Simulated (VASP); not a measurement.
# LaBi (CsCl type (invented)) (Pm-3m) in VASP: further runs, part 2 of 2

VASP 6.6.1.

### Step 3. Relaxation of cell and atoms, PBEsol

This run uses another cell than the first one, of 32.91 Å³/atom.

File INCAR:

```
SYSTEM = LaBi
PREC     = Accurate       ! precision mode
ENCUT    = 600            ! plane-wave cutoff, eV
EDIFF    = 1E-6           ! SCF threshold, eV
ISMEAR   = 0              ! smearing method
SIGMA    = 0.1            ! smearing width, eV
LREAL    = .FALSE.        ! projectors in reciprocal space
LASPH    = .TRUE.         ! aspherical terms in the spheres
NELM     = 80             ! most SCF steps
ALGO     = Normal         ! electronic algorithm
ISIF     = 3              ! what is computed and relaxed
LWAVE    = .FALSE.        ! write WAVECAR
LCHARG   = .FALSE.        ! write CHGCAR
GGA      = PS             ! functional
IBRION   = 2              ! ionic algorithm
NSW      = 100            ! ionic steps
EDIFFG   = -0.005         ! ionic threshold
```

File KPOINTS:

```
regular mesh
0
G
  10 10 10
  0 0 0
```

File POSCAR:

```
LaBi
1.0
    4.0374100000      0.0000000000      0.0000000000
    0.0000000000      4.0374100000      0.0000000000
    0.0000000000      0.0000000000      4.0374100000
La Bi
1 1
Direct
    0.0000000000      0.0000000000      0.0000000000
    0.5000000000      0.5000000000      0.5000000000
```

Potentials or basis: VASP PAW PBE potentials, release 64 (La, Bi_d).

Started as:

```
cat potpaw_PBE.64/La/POTCAR potpaw_PBE.64/Bi_d/POTCAR > POTCAR
mpirun -np 1 vasp_std > vasp.out
```

OUTCAR:

```text
SYSTEM = LaBi
   PREC = Accurate
   ENCUT = 600
   EDIFF = 1E-6
   ISMEAR = 0
   LREAL = .FALSE.
   LASPH = .TRUE.
   NELM = 80
   ISIF = 3
   GGA = PS
   IBRION = 2
   NSW = 100
   EDIFFG = -0.005

 ion  position               nearest neighbor table
   1  0.000  0.000  0.000-   2 3.50   2 3.50   2 3.50   2 3.50   2 3.50   2 3.50   2 3.50   2 3.50

   2  0.500  0.500  0.500-   1 3.50   1 3.50   1 3.50   1 3.50   1 3.50   1 3.50   1 3.50   1 3.50

  LATTYP: Found a simple cubic cell.
 ALAT       =     4.0374100000

  Lattice vectors:

 A1 = (   4.0374100000,   0.0000000000,   0.0000000000)
 A2 = (   0.0000000000,   4.0374100000,   0.0000000000)
 A3 = (   0.0000000000,   0.0000000000,   4.0374100000)

Analysis of symmetry for initial positions (statically):
=====================================================================
 Subroutine PRICEL returns:
 Original cell was already a primitive cell.

 Routine SETGRP: Setting up the symmetry group for a
 simple cubic supercell.

 Subroutine GETGRP returns: Found 48 space group operations
 (whereof 48 operations were pure point group operations)
 out of a pool of 48 trial point group operations.

The static configuration has the point symmetry O_h .

Analysis of symmetry for dynamics (positions and initial velocities):
=====================================================================
 Subroutine PRICEL returns:
 Original cell was already a primitive cell.

 Routine SETGRP: Setting up the symmetry group for a
 simple cubic supercell.

 Subroutine GETGRP returns: Found 48 space group operations
 (whereof 48 operations were pure point group operations)
 out of a pool of 48 trial point group operations.

The dynamic configuration has the point symmetry O_h .

 Subroutine INISYM returns: Found 48 space group operations
[... 118 lines left out ...]
  volume/ion in A,a.u.               =      32.91       222.06
  Fermi-wavevector in a.u.,A,eV,Ry     =   1.201240  2.270014 19.632899  1.442977
  Thomas-Fermi vector in A             =   2.337054
   LORBIT       =      0    0 simple, 1 ext, 2 COOP (PROOUT), +10 PAW based schemes
   GGA     = PS    functional components
   LHFCALC =     F    Hartree Fock is set to
   AEXX    =    0.0000 exact exchange contribution
   IVDW    =     0    specifies the selected vdW correction
   LEPSILON=     F    determine dielectric tensor
   LRPA    =     F    only Hartree local field effects (RPA)
 conjugate gradient relaxation of ions
 non-spin polarized calculation
 Gauss-broadening in eV      SIGMA  =   0.10
  energy-cutoff  :      600.00
  volume of cell :       65.81
 maximum number of plane-waves:      2272
   NGX = 17   NGY = 17   NGZ = 17

--------------------------------------- Ionic step        1  -------------------------------------------

 number of electron      26.0000011 magnetization

 Free energy of the ion-electron system (eV)
  ---------------------------------------------------
  ext. energy  EPLUGINS =         0.00000000
  ---------------------------------------------------
  free energy    TOTEN  =       -11.35084266 eV

  energy without entropy =      -11.33821422  energy(sigma->0) =      -11.34452844

------------------------ aborting loop because EDIFF is reached ----------------------------------------

  FORCE on cell =-STRESS in cart. coord.  units (eV):
  Direction    XX          YY          ZZ          XY          YZ          ZX
  --------------------------------------------------------------------------------------
  -------------------------------------------------------------------------------------
  Total       -0.8676967     -0.8676967     -0.8676967     -0.0000000      0.0000000      0.0000000
  in kB      -21.1236986    -21.1236986    -21.1236986     -0.0000000      0.0000000      0.0000000
  external PRESSURE =     -21.1236986 kB  Pullay stress =       0.0000000 kB
[... 59 lines left out ...]
--------------------------------------- Ionic step        3  -------------------------------------------

 number of electron      25.9999999 magnetization

 Free energy of the ion-electron system (eV)
  ---------------------------------------------------
  ext. energy  EPLUGINS =         0.00000000
  ---------------------------------------------------
  free energy    TOTEN  =       -11.36923020 eV

  energy without entropy =      -11.35562416  energy(sigma->0) =      -11.36242718

 E-fermi :   8.4549     XC(G=0): -10.3310

 val. band max:        8.4543430815   @ k =   0.5000   0.4000   0.0000
 cond. band min:       8.4940531821   @ k =   0.4000   0.3000   0.0000
 fundamental gap:      0.0397101006
 Fermi energy:         8.4548953991

 k-point     1 :       0.0000    0.0000    0.0000
  band No.  band energies     occupation
      1     -24.4682      2.00000
      2     -13.4122      2.00000
      3     -13.4122      2.00000
      4     -13.3977      2.00000
      5     -13.3977      2.00000
      6     -13.3977      2.00000
[... 457 lines left out ...]
      4     -13.4045      2.00000
      5     -13.3999      2.00000
      6     -13.3824      2.00000
[... 9 lines left out ...]
     16      10.2167      0.00000
     17      10.2319      0.00000

 [... further k-points ...]
[... 5 lines left out ...]
  --------------------------------------------------------------------------------------
  -------------------------------------------------------------------------------------
  Total        0.0050813      0.0050813      0.0050813      0.0000000      0.0000000     -0.0000000
  in kB        0.1289870      0.1289870      0.1289870      0.0000000      0.0000000     -0.0000000
  external PRESSURE =       0.1289870 kB  Pullay stress =       0.0000000 kB
[... 17 lines left out ...]
  FREE ENERGIE OF THE ION-ELECTRON SYSTEM (eV)
  ---------------------------------------------------
  free  energy   TOTEN  =       -11.3692301987 eV

  energy  without entropy=      -11.3556241569  energy(sigma->0) =      -11.36242718

 reached required accuracy - stopping structural energy minimisation
```

OSZICAR:

```text
N       E                     dE             d eps       ncg     rms          rms(c)
DAV:   1     0.276255892724E+03    0.27626E+03   -0.12388E+04  1912   0.244E+03
DAV:   2     0.191422308626E+02   -0.25711E+03   -0.25434E+03  2568   0.407E+02
DAV:   3    -0.991598323628E+01   -0.29058E+02   -0.28375E+02  2864   0.182E+02
[... 30 lines left out ...]
DAV:   4    -0.113691561600E+02    0.12277E-03   -0.30959E-03  3502   0.583E-01    0.468E-02
DAV:   5    -0.113691678708E+02   -0.11711E-04   -0.13633E-04  3006   0.735E-02    0.462E-02
DAV:   6    -0.113692085446E+02   -0.40674E-04   -0.13206E-04  3437   0.864E-02    0.292E-02
DAV:   7    -0.113692272888E+02   -0.18744E-04   -0.31810E-04  2921   0.149E-01    0.519E-03
DAV:   8    -0.113692302260E+02   -0.29372E-05   -0.26529E-05  3178   0.477E-02    0.305E-03
DAV:   9    -0.113692301987E+02    0.27286E-07   -0.20999E-06  2965   0.108E-02
   3 F= -.11369230E+02 E0= -.11362427E+02  d E =-.183875E-01
```

CONTCAR:

```text
LaBi
   1.00000000000000
     3.9815090314777231   -0.0000000000000000    0.0000000000000000
    -0.0000000000000000    3.9815090314777231   -0.0000000000000000
    -0.0000000000000000    0.0000000000000000    3.9815090314777231
  La              Bi
     1     1
Direct
     0.0000000000000000    0.0000000000000000    0.0000000000000000
     0.5000000000000000    0.5000000000000000    0.5000000000000000

  0.00000000E+00  0.00000000E+00  0.00000000E+00
  0.00000000E+00  0.00000000E+00  0.00000000E+00
```

Run time: 2.3 min. Hardware: 1 thread of Intel Xeon 8259CL, shared host; peak memory 0.26 GiB.

What came out:

```yaml
Free_energy: -11.3692 eV
Relaxed_volume: 31.56 Å³/atom
Relaxed_cell: a = 3.982 Å, b = 3.982 Å, c = 3.982 Å, α = 90.00°, β = 90.00°, γ = 90.00°
Space_group_after_relaxing_to_0.1_Å: Pm-3m (No. 221)
Energy_gained_by_relaxing: 9.2 meV/atom
Ionic_steps: 3
Pressure_after_relaxing: 0.0 GPa
Band_gap_on_the_k_mesh: zero (bands 13 and 14 overlap by 0.73 eV)
```

The path:
| step | energy change (eV) | largest force (eV/Å) | pressure (GPa) | volume (Å³) |
| --- | --- | --- | --- | --- |
| 1 | 0.0000 | 0.0000 | -2.11 | 65.81 |
| 2 | -0.0133 | 0.0000 | 1.23 | 61.77 |
| 3 | -0.0184 | 0.0000 | 0.01 | 63.12 |

Final structure:
```
La Bi
1.0
     3.98151    0.00000    0.00000
     0.00000    3.98151    0.00000
     0.00000    0.00000    3.98151
La Bi
1 1
Direct
  0.00000 0.00000 0.00000
  0.50000 0.50000 0.50000
```

Caveat: the PAW data sets were made with another functional, which shifts forces and pressure a little; spin-orbit coupling is left out, which moves the levels of the heavy elements.

The gap in the log of VASP goes by the Fermi energy; the results here count the filled bands.